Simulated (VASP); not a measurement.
OSZICAR of a VASP run on W (bcc):

**OSZICAR**
```
       N       E                     dE             d eps       ncg     rms          rms(c)
DAV:   1     0.649998642133E+02    0.65000E+02   -0.68289E+03 37519   0.122E+03
DAV:   2    -0.122457335472E+02   -0.77246E+02   -0.74568E+02 39985   0.296E+02
DAV:   3    -0.135690899865E+02   -0.13234E+01   -0.13112E+01 42393   0.392E+01
DAV:   4    -0.135758308676E+02   -0.67409E-02   -0.67403E-02 40037   0.303E+00
DAV:   5    -0.135758852570E+02   -0.54389E-04   -0.54391E-04 41633   0.273E-01    0.203E+01
DAV:   6    -0.130781586740E+02    0.49773E+00   -0.59382E-01 40028   0.102E+01    0.800E+00
DAV:   7    -0.129489457514E+02    0.12921E+00   -0.31032E-01 41850   0.694E+00    0.659E-01
DAV:   8    -0.129445676368E+02    0.43781E-02   -0.35809E-03 38422   0.874E-01    0.847E-02
DAV:   9    -0.129445749612E+02   -0.73244E-05   -0.82094E-05 42887   0.114E-01    0.532E-02
DAV:  10    -0.129445711997E+02    0.37615E-05   -0.13464E-05 40237   0.530E-02    0.112E-02
DAV:  11    -0.129445718218E+02   -0.62208E-06   -0.18164E-07 21547   0.520E-03
   1 F= -.12944572E+02 E0= -.12944602E+02  d E =0.892856E-04
```

Q: Which electronic solver shows in the log?

A: It is blocked Davidson (ALGO = Normal, or the opening steps of other solvers). The INCAR had ALGO = Normal.

Q: Can the final energy be trusted as converged?

A: The calculation finished and met its thresholds. It stopped with EDIFF = 1E-6, NELM = 100 (PBE GGA, plane waves, VASP's PBE PAW potentials (set 64)).

The compound is W in the bcc structure. The one-atom cell is slightly strained from cubic (space group Immm) and was not relaxed at this level. The run is one of a series of settings (ISYM = 0 against the base run), some of them coarse on purpose.
